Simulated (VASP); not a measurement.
The cell holds one CeO₂ (fluorite) (111) slab, with vacuum along c, ions free to move until forces fall under 0.03 eV/Å, no reconstruction beyond this cell, dipole correction on. Ionisation potential and electron affinity count from the cell's own band edges, surface states included.

Input:

```
CeO2
1.0
    3.81667     0.00000     0.00000
   -1.90834     3.30534     0.00000
    0.00000     0.00000    24.31450
O Ce
6 3
Direct
  0.66667   0.33333   0.34169
  0.33333   0.66667   0.46739
  0.00000   0.00000   0.40497
  0.00000   0.00000   0.59503
  0.66667   0.33333   0.53261
  0.33333   0.66667   0.65831
  0.33333   0.66667   0.37275
  0.00000   0.00000   0.50000
  0.66667   0.33333   0.62725
```

Method: PBEsol GGA, VASP's PBE PAW potentials (set 64) (plane waves; VASP 6.6.1). Settings: 450 eV cut-off, 6×6×1 Γ-centred mesh, Gaussian smearing of 0.050 eV, potentials O Ce.

```json
{
  "ionisation_potential": "6.35 eV",
  "electron_affinity": "4.40 eV"
}
```

The cell is a thin slab with vacuum, built from CeO2 (fluorite): (111) face. The run is not spin-polarised, so no magnetic state was tried.
